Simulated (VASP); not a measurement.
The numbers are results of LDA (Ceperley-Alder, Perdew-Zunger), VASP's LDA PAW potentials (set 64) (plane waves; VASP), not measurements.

A VASP calculation is set up with these files.

File KPOINTS:
```
Automatic mesh
0
G
 4 4 4
```

INCAR:
```
LREAL  =  .FALSE.   # projection in real space or not
LCHARG  =  .FALSE.
SIGMA  =  0.01
ISIF  =  2
ENCUT  =  300   # plane-wave cut-off (eV)
NELM  =  100   # most electronic steps
SYSTEM  =  Na3SbSe4
PREC  =  Accurate
LASPH  =  .TRUE.
ALGO  =  Normal
LWAVE  =  .FALSE.
EDIFF  =  1E-6
LMAXMIX  =  4   # l cut-off of mixed one-centre charges
ISMEAR  =  0
```

### POSCAR
```
Na3SbSe4
1
   -3.7454550000     3.7454550000     3.7454550000
    3.7454550000    -3.7454550000     3.7454550000
    3.7454550000     3.7454550000    -3.7454550000
Na Sb Se
3 1 4
Direct
  0.5000000000   0.0000000000   0.5000000000
  0.0000000000   0.5000000000   0.5000000000
  0.5000000000   0.5000000000   0.0000000000
  0.0000000000   0.0000000000   0.0000000000
  0.0000000000   0.0000000000   0.3841800000
  0.0000000000   0.3841800000   0.0000000000
  0.6158200000   0.6158200000   0.6158200000
  0.3841800000   0.0000000000   0.0000000000
```

POTCAR, in this order: Na_pv Sb Se (LDA.64 set). Program: vasp_std.

The resulting files:

**OSZICAR**
```
       N       E                     dE             d eps       ncg     rms          rms(c)
DAV:   1     0.326202201478E+03    0.32620E+03   -0.17394E+04   544   0.106E+03
DAV:   2     0.663763429687E+00   -0.32554E+03   -0.31673E+03   588   0.301E+02
DAV:   3    -0.315652712032E+02   -0.32229E+02   -0.31903E+02   578   0.102E+02
DAV:   4    -0.325022051116E+02   -0.93693E+00   -0.93139E+00   554   0.185E+01
DAV:   5    -0.325269192655E+02   -0.24714E-01   -0.24691E-01   610   0.296E+00    0.747E+00
DAV:   6    -0.314786476557E+02    0.10483E+01   -0.17873E+00   528   0.527E+00    0.509E+00
DAV:   7    -0.313542186009E+02    0.12443E+00   -0.58535E-01   550   0.299E+00    0.148E+00
DAV:   8    -0.313403784539E+02    0.13840E-01   -0.31738E-02   540   0.964E-01    0.671E-01
DAV:   9    -0.313381263980E+02    0.22521E-02   -0.89894E-03   554   0.524E-01    0.224E-01
DAV:  10    -0.313379834727E+02    0.14293E-03   -0.46628E-04   564   0.112E-01    0.893E-02
DAV:  11    -0.313379927716E+02   -0.92988E-05   -0.17427E-04   546   0.720E-02    0.178E-02
DAV:  12    -0.313379876192E+02    0.51523E-05   -0.26881E-05   482   0.251E-02    0.174E-02
DAV:  13    -0.313379875806E+02    0.38564E-07   -0.21551E-06   446   0.768E-03
   1 F= -.31337988E+02 E0= -.31337988E+02  d E =-.349335E-12
```

**OUTCAR**
```
------------------------ aborting loop because EDIFF is reached ----------------------------------------
  FORCE on cell =-STRESS in cart. coord.  units (eV):
  Direction    XX          YY          ZZ          XY          YZ          ZX
  --------------------------------------------------------------------------------------
  Total       -2.2319568     -2.2319568     -2.2319568      0.0000000     -0.0000000      0.0000000
  in kB      -17.0146343    -17.0146343    -17.0146343      0.0000000     -0.0000000      0.0000000
  external PRESSURE =     -17.0146343 kB  Pullay stress =       0.0000000 kB
  volume of cell :      210.17
      direct lattice vectors                 reciprocal lattice vectors
    -3.745455000  3.745455000  3.745455000     0.000000000  0.133495129  0.133495129
     3.745455000 -3.745455000  3.745455000     0.133495129  0.000000000  0.133495129
     3.745455000  3.745455000 -3.745455000     0.133495129  0.133495129  0.000000000
 POSITION                                       TOTAL-FORCE (eV/Angst)
 -----------------------------------------------------------------------------------
      0.00000      3.74546      0.00000         0.000000     -0.000000      0.000000
      3.74546      0.00000      0.00000         0.000000     -0.000000     -0.000000
      0.00000      0.00000      3.74546        -0.000000     -0.000000      0.000000
      0.00000      0.00000      0.00000        -0.000000     -0.000000     -0.000000
      1.43893      1.43893     -1.43893         0.039502      0.039502     -0.039502
      1.43893     -1.43893      1.43893         0.039502     -0.039502      0.039502
      2.30653      2.30653      2.30653        -0.039502     -0.039502     -0.039502
     -1.43893      1.43893      1.43893        -0.039502      0.039502      0.039502
 -----------------------------------------------------------------------------------
    total drift:                               -0.000006     -0.000006     -0.000010
  FREE ENERGIE OF THE ION-ELECTRON SYSTEM (eV)
  ---------------------------------------------------
  free  energy   TOTEN  =       -31.3379875806 eV

  energy  without entropy=      -31.3379875806  energy(sigma->0) =      -31.33798758
```
(Selected blocks of OUTCAR.)

At this cut-off the stress carries a Pulay error, which pulls relaxed volumes low.

The structure comes from a computed database's Na3SbSe4 entry (I-43m); how it stands against other phases isn't given here. The cell was not relaxed at this level. The run is one of a series of settings (GGA removed, POTCAR Na_pv Sb Se (LDA.64 set) against the base run), some of them coarse on purpose.
